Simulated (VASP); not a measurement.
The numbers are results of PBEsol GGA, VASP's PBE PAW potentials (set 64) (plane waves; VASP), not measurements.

VASP input:

### INCAR
```
SYSTEM = As
PREC = Accurate
ENCUT = 500
EDIFF = 1E-6
NELM = 100
ALGO = Normal
LREAL = .FALSE.
LASPH = .TRUE.
ISMEAR = 1
SIGMA = 0.1
GGA = PS
LMAXMIX = 4
LWAVE = .FALSE.
LCHARG = .FALSE.
IBRION = 2
ISIF = 3
NSW = 40
EDIFFG = -0.02
PSTRESS = 50
```

### POSCAR
```
As
1.0
  3.3845324621  -1.8679934768  -0.0840537317
  3.3845324621   1.8679934768  -0.0840537317
  2.4303256116   0.0000000000   3.0074973164
As
2
Direct
  0.2339399791   0.2339399791   0.2339399792
  0.7660600209   0.7660600209   0.7660600208
```

**KPOINTS**
```
K-points
0
Gamma
  12 12 12
0 0 0
```

POTCAR, in this order: As (PBE.64 set). Program: vasp_std.

The resulting files:

**OUTCAR**
```
 ion  position               nearest neighbor table
   1  0.234  0.234  0.234-   2 2.52   2 2.52   2 2.52   2 2.88   2 2.88   2 2.88
   2  0.766  0.766  0.766-   1 2.52   1 2.52   1 2.52   1 2.88   1 2.88   1 2.88
  LATTYP: Found a trigonal (rhomboedric) cell.
 ALAT       =     3.8667201407
 COS(alpha) =     0.5332382660
 Subroutine PRICEL returns:
 Original cell was already a primitive cell.
 Subroutine GETGRP returns: Found 12 space group operations
The static configuration has the point symmetry D_3d.
The dynamic configuration has the point symmetry D_3d.
 Subroutine INISYM returns: Found 12 space group operations
 Subroutine IBZKPT returns following result:
 Found    189 irreducible k-points:

 Following reciprocal coordinates:
            Coordinates               Weight
  0.000000  0.000000  0.000000      1.000000
  0.083333  0.000000  0.000000      6.000000
  0.166667 -0.000000 -0.000000      6.000000
  0.250000 -0.000000 -0.000000      6.000000
  0.333333  0.000000  0.000000      6.000000
  0.416667  0.000000  0.000000      6.000000
  0.500000 -0.000000 -0.000000      3.000000
  0.083333  0.083333  0.000000      6.000000
...
```

### OSZICAR
```
       N       E                     dE             d eps       ncg     rms          rms(c)
DAV:   1     0.283131052536E+02    0.28313E+02   -0.43297E+03  3402   0.907E+02
DAV:   2    -0.909789611366E+01   -0.37411E+02   -0.36469E+02  5252   0.123E+02
DAV:   3    -0.101969636246E+02   -0.10991E+01   -0.10930E+01  3986   0.251E+01
DAV:   4    -0.102025652502E+02   -0.56016E-02   -0.56025E-02  4331   0.177E+00
DAV:   5    -0.102025790038E+02   -0.13754E-04   -0.13753E-04  3880   0.712E-02    0.361E+00
DAV:   6    -0.101850402335E+02    0.17539E-01   -0.40365E-03  3778   0.466E-01    0.215E+00
DAV:   7    -0.101752596908E+02    0.97805E-02   -0.88388E-03  3699   0.711E-01    0.673E-02
DAV:   8    -0.101752881781E+02   -0.28487E-04   -0.12452E-04  3582   0.913E-02    0.183E-02
DAV:   9    -0.101752958231E+02   -0.76449E-05   -0.13104E-05  4303   0.292E-02    0.706E-03
DAV:  10    -0.101752953676E+02    0.45547E-06   -0.11836E-06  2057   0.730E-03
   1 F= -.89647025E+01 E0= -.89647613E+01  d E =-.896470E+01
```

File OUTCAR:
```
------------------------ aborting loop because EDIFF is reached ----------------------------------------
  FORCE on cell =-STRESS in cart. coord.  units (eV):
  Direction    XX          YY          ZZ          XY          YZ          ZX
  --------------------------------------------------------------------------------------
  Total        1.2145519      1.2153133      1.2152407      0.0000000      0.0000000     -0.0002351
  in kB       50.1635171     50.1949667     50.1919666      0.0000000      0.0000000     -0.0097110
  external PRESSURE =       0.1834835 kB  Pullay stress =      50.0000000 kB
  volume of cell :       38.79
      direct lattice vectors                 reciprocal lattice vectors
     3.384532462 -1.867993477 -0.084053732     0.144824465 -0.267666888 -0.117031062
     3.384532462  1.867993477 -0.084053732     0.144824465  0.267666888 -0.117031062
     2.430325612  0.000000000  3.007497316     0.008095127  0.000000000  0.325960791
 POSITION                                       TOTAL-FORCE (eV/Angst)
 -----------------------------------------------------------------------------------
      2.15211      0.00000      0.66425        -0.003204      0.000000     -0.000989
      7.04729      0.00000      2.17514         0.003204      0.000000      0.000989
 -----------------------------------------------------------------------------------
    total drift:                               -0.000000     -0.000000     -0.000000
  FREE ENERGIE OF THE ION-ELECTRON SYSTEM (eV)
  ---------------------------------------------------
  free  energy   TOTEN  =       -10.1752953676 eV

  energy  without entropy=      -10.1754715183  energy(sigma->0) =      -10.17535408
  enthalpy is  TOTEN    =        -8.9647025486 eV   P V=        1.2105928190

 reached required accuracy - stopping structural energy minimisation
```
(Selected blocks of OUTCAR.)

### OUTCAR
```
 val. band max:        6.2961218467   @ k =   0.3333   0.2500   0.2500

 cond. band min:       6.3925611288   @ k =   0.5000   0.5000   0.5000


 Fermi energy:         6.3897859153

 k-point     1 :       0.0000    0.0000    0.0000
  band No.  band energies     occupation
      1      -9.2668      2.00000
      2       1.3687      2.00000
      3       4.0357      2.00000
      4       4.2114      2.00000
      5       4.2114      2.00000
      6       9.0368      0.00000
      7       9.8846      0.00000
      8       9.8846      0.00000
      9      12.5430      0.00000

 k-point     2 :       0.0833    0.0000    0.0000
  band No.  band energies     occupation
      1      -9.1669      2.00000
      2       0.8187      2.00000
      3       4.0486      2.00000
      4       4.1805      2.00000
      5       4.4678      2.00000
      6       9.0131      0.00000
      7       9.6339      0.00000
      8       9.6465      0.00000
      9      12.1535      0.00000

 k-point     3 :       0.1667   -0.0000   -0.0000
  band No.  band energies     occupation
      1      -8.8684      2.00000
      2      -0.3720      2.00000
      3       4.0233      2.00000
      4       4.1079      2.00000
      5       4.9224      2.00000
      6       8.6831      0.00000
      7       8.9630      0.00000
      8       9.0410      0.00000
      9      11.9536      0.00000

 k-point     4 :       0.2500   -0.0000   -0.0000
  band No.  band energies     occupation
      1      -8.3748      2.00000
      2      -1.7564      2.00000
      3       4.0275      2.00000
      4       4.0352      2.00000
      5       5.2693      2.00000
      6       7.9875     -0.00000
      7       8.1699     -0.00000
      8       8.2438     -0.00000
      9      12.5627      0.00000

 k-point     5 :       0.3333    0.0000    0.0000
  band No.  band energies     occupation
      1      -7.6941      2.00000
      2      -3.1494      2.00000
      3       3.9935      2.00000
...
```

The compound is As in the a7 structure. It was relaxed first under an external pressure of 5 GPa. It is metallic here, with no gap: the "val. band max" and "cond. band min" are only the mesh's levels just below and above the Fermi energy.
